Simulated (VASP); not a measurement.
Given:

```
Tl
1.0
    3.59299     0.00000     0.00000
   -1.79650     3.11162     0.00000
    0.00000     0.00000    26.55757
Tl
4
Cartesian
  1.79650   1.03721  11.87137
  0.00000   2.07442   9.05650
  1.79650   1.03721  17.50106
  0.00000   2.07442  14.68620
```

These are PBE GGA, VASP's PBE PAW potentials (set 64) (plane waves; VASP 6.6.1) values and carry that method's errors. Run with PREC = Normal, EDIFF = 1E-5, 400 eV cut-off, 9×9×1 Γ-centred mesh, first-order Methfessel-Paxton smearing of 0.10 eV, potentials Tl_d.

**Question.** The ions are relaxed. Give the cell that the relaxation ends in.

**Answer.** 
```
Tl
1.0
    3.59299     0.00000     0.00000
   -1.79650     3.11162     0.00000
    0.00000     0.00000    26.55757
Tl
4
Direct
  0.66667   0.33333   0.44974
  0.33333   0.66667   0.34694
  0.66667   0.33333   0.65306
  0.33333   0.66667   0.55026
```

**Question.** How much energy does the relaxation gain?

**Answer.** The energy (σ→0) changes by -7.0 meV/atom, in 9 ionic steps.

```csv
step,E(σ→0) (eV),max force (eV/Å),pressure (GPa),volume (Å³)
1,-8.5239,0.118,-0.47,296.91
2,-8.5262,0.106,-0.45,296.91
3,-8.5323,0.101,-0.41,296.91
4,-8.5403,0.103,-0.35,296.91
5,-8.5316,0.296,-0.16,296.91
6,-8.5415,0.110,-0.29,296.91
7,-8.5462,0.080,-0.25,296.91
8,-8.5500,0.050,-0.20,296.91
9,-8.5521,0.028,-0.10,296.91
```

The cell is a thin slab with vacuum, built from Tl (hcp): (001) face.
